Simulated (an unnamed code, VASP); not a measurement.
# In2SeS (an interface model): VASP beside the unnamed code

```
CELL_PARAMETERS angstrom
3.89246 0.00000 0.00000
-1.94623 3.37097 0.00000
0.00000 0.00000 28.76000
ATOMIC_POSITIONS crystal
Se 0.66667 0.33333 0.25323
Se 0.66667 0.33333 0.44190
In 0.33333 0.66667 0.29965
In 0.33333 0.66667 0.39545
In 0.33333 0.66667 0.60708
In 0.33333 0.66667 0.70337
S 0.66667 0.33333 0.56698
S 0.66667 0.33333 0.74347
```

Alike in both runs: functional PBEsol; dispersion D4; k mesh 12 × 12 × 1; occupations gaussian, width 0.04 eV; no spin polarisation.

The unnamed code relaxed the structure, and its values are those at the end. VASP's run is a single point on that final structure, the one shown.

```csv
,VASP,unnamed code
version,VASP 6.6.1,unnamed code
potentials or method,"VASP PAW PBE potentials, release 64 (Se, In_d, S)","scalar-relativistic, plane waves, PAW"
plane-wave cutoff (eV),520,420
valence electrons in the cell,76,96
```

```csv
,VASP,unnamed code,unnamed code less VASP
gap on the k mesh at the Fermi level (eV),1.29,1.27,-0.014
least direct gap on the mesh (eV),1.35,1.34,-0.014
rms of the force components (eV/Å),0.009,0.000,-0.0084
```

The functional is the same, so the differences come from potentials, cutoffs and numerics. The two sets of potentials don't hold the same shells in valence. The unnamed code warned: «structure_snapped_to_symmetry».

Caveats: the PAW data sets were made with another functional, which shifts forces and pressure a little (VASP); spin-orbit coupling is left out, which moves the levels of the heavy elements.

Cost of the runs:

|  | VASP | unnamed code |
| --- | --- | --- |
| wall time | not given | 161 s |
| run on | 1 core | 2 threads |
| processor | AMD EPYC 7R43 (Zen 3) | Intel Xeon Platinum 8259CL (Skylake/Cascade Lake) |
| launch command | `mpirun -np 1 vasp_std > vasp.out` | `dft run input.yaml --threads 2 --pin off --max-ram 5120MiB --backend cpu --events-out ev --progress --plain --runs-dir out` |

Each run was timed once on a host shared with other jobs, which can slow it. The unnamed code's time covers its whole relaxation, of 7 steps. The unnamed code was a development build.
